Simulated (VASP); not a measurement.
OSZICAR of a VASP run on PbSe (rock salt):

File OSZICAR:
```
       N       E                     dE             d eps       ncg     rms          rms(c)
DAV:   1     0.112396275963E+03    0.11240E+03   -0.61955E+03 14450   0.407E+02
DAV:   2    -0.576339427074E+02   -0.17003E+03   -0.15302E+03 14788   0.160E+02
DAV:   3    -0.762028506585E+02   -0.18569E+02   -0.18241E+02 16542   0.512E+01
DAV:   4    -0.766835513179E+02   -0.48070E+00   -0.48012E+00 17032   0.810E+00
DAV:   5    -0.766923469210E+02   -0.87956E-02   -0.87939E-02 18032   0.113E+00    0.295E+00
DAV:   6    -0.717161475756E+02    0.49762E+01   -0.14391E+00 18120   0.104E+01    0.213E+00
DAV:   7    -0.718298276322E+02   -0.11368E+00   -0.57166E-01 14412   0.379E+00    0.125E+00
DAV:   8    -0.718629123650E+02   -0.33085E-01   -0.59658E-01 14126   0.205E+00    0.663E-01
DAV:   9    -0.719138384349E+02   -0.50926E-01   -0.90222E-02 15204   0.824E-01    0.449E-01
DAV:  10    -0.719104415088E+02    0.33969E-02   -0.36400E-02 15720   0.751E-01    0.286E-01
DAV:  11    -0.719347750921E+02   -0.24334E-01   -0.23630E-02 14102   0.649E-01    0.120E-01
DAV:  12    -0.719360143484E+02   -0.12393E-02   -0.89056E-04 17052   0.113E-01    0.679E-02
DAV:  13    -0.719352739495E+02    0.74040E-03   -0.86492E-04 14460   0.868E-02    0.537E-02
DAV:  14    -0.719372866170E+02   -0.20127E-02   -0.13770E-03 14066   0.118E-01    0.231E-02
DAV:  15    -0.719372996369E+02   -0.13020E-04   -0.48400E-05 16426   0.234E-02    0.976E-03
DAV:  16    -0.719372995855E+02    0.51429E-07   -0.14204E-05 14998   0.154E-02    0.564E-03
DAV:  17    -0.719373027789E+02   -0.31934E-05   -0.35603E-06 14626   0.103E-02    0.357E-03
DAV:  18    -0.719373031922E+02   -0.41333E-06   -0.22595E-06 14314   0.569E-03    0.126E-03
DAV:  19    -0.719373034828E+02   -0.29051E-06   -0.30468E-07 17080   0.237E-03    0.814E-04
DAV:  20    -0.719373033566E+02    0.12618E-06   -0.22154E-07 14382   0.162E-03    0.296E-04
DAV:  21    -0.719373036302E+02   -0.27361E-06   -0.23538E-08 13430   0.559E-04    0.205E-04
DAV:  22    -0.719373035991E+02    0.31064E-07   -0.19455E-09  7516   0.180E-04
   1 F= -.71937304E+02 E0= -.71937304E+02  d E =-.404529E-43
 imaginary and real dielectric function
```

Question: Which electronic solver shows in the log?

Answer: It is blocked Davidson (ALGO = Normal, or the opening steps of other solvers). The INCAR had ALGO = Normal.

Question: Can the final energy be trusted as converged?

Answer: Self-consistency was reached. It stopped with EDIFF = 1E-7, NELM = 100 (r2SCAN meta-GGA, plane waves, VASP's PBE PAW potentials (set 64)). The dielectric response may not be converged in the k-mesh.

The compound is PbSe in the rock salt structure. It was relaxed first.
